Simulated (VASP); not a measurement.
These are PBE GGA, VASP's PBE PAW potentials (set 64) (plane waves; VASP 6.6.1) values and carry that method's errors.

VASP ran on this input.

INCAR:
```
SIGMA = 0.1   ! width (eV)
GGA = PE
ISIF = 2   ! forces and stress, cell fixed
SYSTEM = Nb
ISMEAR = 1
LREAL = .FALSE.   ! projection in real space or not
ENCUT = 480   ! plane-wave cut-off (eV)
ALGO = Normal
EDIFF = 1E-7   ! SCF stop (eV)
LCHARG = .FALSE.
NELM = 100
LMAXMIX = 4   ! l cut-off of mixed one-centre charges
LWAVE = .FALSE.
PREC = Accurate
LASPH = .TRUE.   ! aspherical one-centre terms
```

### KPOINTS
```
Automatic mesh
0
Gamma
14 14 14
0 0 0
```

### POSCAR
```
Nb
1
   -1.6857533941     1.6857533941     1.6526994059
    1.6857533941    -1.6857533941     1.6526994059
    1.6857533941     1.6857533941    -1.6526994059
Nb
1
Direct
  0.0000000000   0.0000000000   0.0000000000
```

POTCAR, in this order: Nb_sv (PBE.64 set). Program: vasp_std.

The run wrote:

### OSZICAR
```
       N       E                     dE             d eps       ncg     rms          rms(c)
DAV:   1     0.108405281642E+03    0.10841E+03   -0.71754E+03  4904   0.121E+03
DAV:   2    -0.572132099906E+01   -0.11413E+03   -0.11147E+03  5266   0.424E+02
DAV:   3    -0.104230147934E+02   -0.47017E+01   -0.44620E+01  7308   0.725E+01
DAV:   4    -0.106560558121E+02   -0.23304E+00   -0.23069E+00  6708   0.150E+01
DAV:   5    -0.106670530578E+02   -0.10997E-01   -0.10988E-01  7626   0.248E+00    0.678E+00
DAV:   6    -0.102425529830E+02    0.42450E+00   -0.84106E-01  7552   0.120E+01    0.233E+00
DAV:   7    -0.101936597189E+02    0.48893E-01   -0.24416E-01  7624   0.633E+00    0.958E-01
DAV:   8    -0.101982942568E+02   -0.46345E-02   -0.12055E-02  5610   0.166E+00    0.693E-02
DAV:   9    -0.101983161078E+02   -0.21851E-04   -0.11302E-03  8376   0.407E-01    0.387E-02
DAV:  10    -0.101983322560E+02   -0.16148E-04   -0.29129E-05  5818   0.807E-02    0.126E-02
DAV:  11    -0.101983261396E+02    0.61164E-05   -0.49634E-06  6064   0.414E-02    0.242E-03
DAV:  12    -0.101983261259E+02    0.13697E-07   -0.15283E-07  4212   0.635E-03
   1 F= -.10198326E+02 E0= -.10198114E+02  d E =-.637066E-03
```

File OUTCAR:
```
------------------------ aborting loop because EDIFF is reached ----------------------------------------
  FORCE on cell =-STRESS in cart. coord.  units (eV):
  Direction    XX          YY          ZZ          XY          YZ          ZX
  --------------------------------------------------------------------------------------
  Total       -0.7473697     -0.7473697     -0.4936492      0.0000000      0.0000000      0.0000000
  in kB      -63.7388348    -63.7388348    -42.1004793      0.0000000      0.0000000      0.0000000
  external PRESSURE =     -56.5260496 kB  Pullay stress =       0.0000000 kB
  volume of cell :       18.79
      direct lattice vectors                 reciprocal lattice vectors
    -1.685753394  1.685753394  1.652699406     0.000000000  0.296603288  0.302535354
     1.685753394 -1.685753394  1.652699406     0.296603288  0.000000000  0.302535354
     1.685753394  1.685753394 -1.652699406     0.296603288  0.296603288  0.000000000
 POSITION                                       TOTAL-FORCE (eV/Angst)
 -----------------------------------------------------------------------------------
      0.00000      0.00000      0.00000        -0.000000      0.000000     -0.000000
 -----------------------------------------------------------------------------------
    total drift:                                0.000000     -0.000000      0.000000
  FREE ENERGIE OF THE ION-ELECTRON SYSTEM (eV)
  ---------------------------------------------------
  free  energy   TOTEN  =       -10.1983261259 eV

  energy  without entropy=      -10.1976890596  energy(sigma->0) =      -10.19811377
```
(Selected blocks of OUTCAR.)

File OUTCAR:
```
 val. band max:       10.6010305541   @ k =  -0.0714  -0.2143   0.0714

 cond. band min:      10.6056940471   @ k =   0.4286   0.3571   0.0000


 Fermi energy:        10.6024961035

 k-point     1 :       0.0000    0.0000    0.0000
  band No.  band energies     occupation
      1     -43.8351      2.00000
      2     -19.2164      2.00000
      3     -19.2162      2.00000
      4     -19.2162      2.00000
      5       4.7399      2.00000
      6      10.8347     -0.00495
      7      11.0462     -0.00000
      8      11.0462     -0.00000
      9      13.5970      0.00000
     10      13.8840      0.00000

 k-point     2 :       0.0714   -0.0000    0.0000
  band No.  band energies     occupation
      1     -43.8250      2.00000
      2     -19.2792      2.00000
      3     -19.2358      2.00000
      4     -19.2171      2.00000
      5       4.9418      2.00000
      6      10.7878     -0.02494
      7      11.0113     -0.00000
      8      11.1600     -0.00000
      9      13.5364      0.00000
     10      13.7710      0.00000

 k-point     3 :       0.1429   -0.0000    0.0000
  band No.  band energies     occupation
      1     -43.7965      2.00000
      2     -19.4530      2.00000
      3     -19.2904      2.00000
      4     -19.2194      2.00000
      5       5.5046      2.00000
      6      10.4839      2.07042
      7      10.8561     -0.00197
      8      11.6990     -0.00000
      9      13.3111      0.00000
     10      13.7262      0.00000

 k-point     4 :       0.2143   -0.0000    0.0000
  band No.  band energies     occupation
      1     -43.7551      2.00000
      2     -19.6975      2.00000
      3     -19.3683      2.00000
      4     -19.2227      2.00000
      5       6.2775      2.00000
      6      10.0612      2.00000
      7      10.5964      1.10272
      8      12.5902     -0.00000
      9      13.2574      0.00000
     10      13.7977      0.00000

 k-point     5 :       0.2857   -0.0000    0.0000
...
```

The compound is Nb in the bcc structure. This cell was strained or had an atom moved on purpose.
